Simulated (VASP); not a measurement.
Method: PBE GGA, VASP's PBE PAW potentials (set 64) (plane waves; VASP 6.6.1).

VASP input:

**KPOINTS**
```
kpoints
0
G
11 11 11
```

INCAR:
```
ALGO  =  Normal
EDIFF  =  1E-6
ENCUT  =  400
GGA  =  PE
ISIF  =  2
ISMEAR  =  1
LASPH  =  .True.
LCHARG  =  .False.
LMAXMIX  =  4
LREAL  =  .False.
LWAVE  =  .False.
NBANDS  =  19
NELM  =  100
PREC  =  Accurate
SIGMA  =  0.1
SYSTEM  =  ZnNi
```

**POSCAR**
```
ZnNi
1
    2.8891300000     0.0000000000     0.0000000000
    0.0000000000     2.8891300000     0.0000000000
    0.0000000000     0.0000000000     2.8891300000
Zn Ni
1 1
Direct
  0.5000000000   0.5000000000   0.5000000000
  0.0000000000   0.0000000000   0.0000000000
```

POTCAR, in this order: Zn Ni (PBE.64 set). Program: vasp_std.

The run wrote:

OSZICAR:
```
       N       E                     dE             d eps       ncg     rms          rms(c)
DAV:   1     0.922599651957E+02    0.92260E+02   -0.87633E+03  2304   0.146E+03
DAV:   2    -0.368696878855E+01   -0.95947E+02   -0.91186E+02  2152   0.249E+02
DAV:   3    -0.786716598459E+01   -0.41802E+01   -0.41549E+01  2334   0.609E+01
DAV:   4    -0.790693114949E+01   -0.39765E-01   -0.39750E-01  2456   0.546E+00
DAV:   5    -0.790786948383E+01   -0.93833E-03   -0.93830E-03  2334   0.804E-01    0.981E+00
DAV:   6    -0.843881612524E+01   -0.53095E+00   -0.10410E+01  2328   0.523E+01    0.107E+01
DAV:   7    -0.708728596969E+01    0.13515E+01   -0.48703E+00  2338   0.547E+01    0.341E+00
DAV:   8    -0.706328192690E+01    0.24004E-01   -0.11605E-01  2794   0.509E+00    0.139E+00
DAV:   9    -0.705608106799E+01    0.72009E-02   -0.76332E-03  2661   0.111E+00    0.161E-01
DAV:  10    -0.705597314316E+01    0.10792E-03   -0.33789E-04  2622   0.182E-01    0.597E-02
DAV:  11    -0.705597515267E+01   -0.20095E-05   -0.14011E-05  3002   0.566E-02    0.549E-03
DAV:  12    -0.705597523294E+01   -0.80269E-07   -0.25553E-06  2102   0.323E-02
   1 F= -.70559752E+01 E0= -.70557891E+01  d E =-.558526E-03
```

### OUTCAR
```
------------------------ aborting loop because EDIFF is reached ----------------------------------------
  FORCE on cell =-STRESS in cart. coord.  units (eV):
  Direction    XX          YY          ZZ          XY          YZ          ZX
  --------------------------------------------------------------------------------------
  Total        0.0044948      0.0044948      0.0044948     -0.0000000     -0.0000000      0.0000000
  in kB        0.2986231      0.2986231      0.2986231     -0.0000000     -0.0000000      0.0000000
  external PRESSURE =       0.2986231 kB  Pullay stress =       0.0000000 kB
  volume of cell :       24.12
      direct lattice vectors                 reciprocal lattice vectors
     2.889130000  0.000000000  0.000000000     0.346124958  0.000000000  0.000000000
     0.000000000  2.889130000  0.000000000     0.000000000  0.346124958  0.000000000
     0.000000000  0.000000000  2.889130000     0.000000000  0.000000000  0.346124958
 POSITION                                       TOTAL-FORCE (eV/Angst)
 -----------------------------------------------------------------------------------
      1.44457      1.44457      1.44457         0.000000      0.000000      0.000000
      0.00000      0.00000      0.00000         0.000000      0.000000      0.000000
 -----------------------------------------------------------------------------------
    total drift:                               -0.000000      0.000000      0.000000
  FREE ENERGIE OF THE ION-ELECTRON SYSTEM (eV)
  ---------------------------------------------------
  free  energy   TOTEN  =        -7.0559752329 eV

  energy  without entropy=       -7.0554167066  energy(sigma->0) =       -7.05578906
```
(Selected blocks of OUTCAR.)

The structure comes from a computed database's ZnNi entry (Pm-3m); how it stands against other phases isn't given here. The cell was not relaxed at this level. The run is one of a series of settings (NBANDS = 19 against the base run), some of them coarse on purpose. The run is not spin-polarised, so no magnetic state was tried.
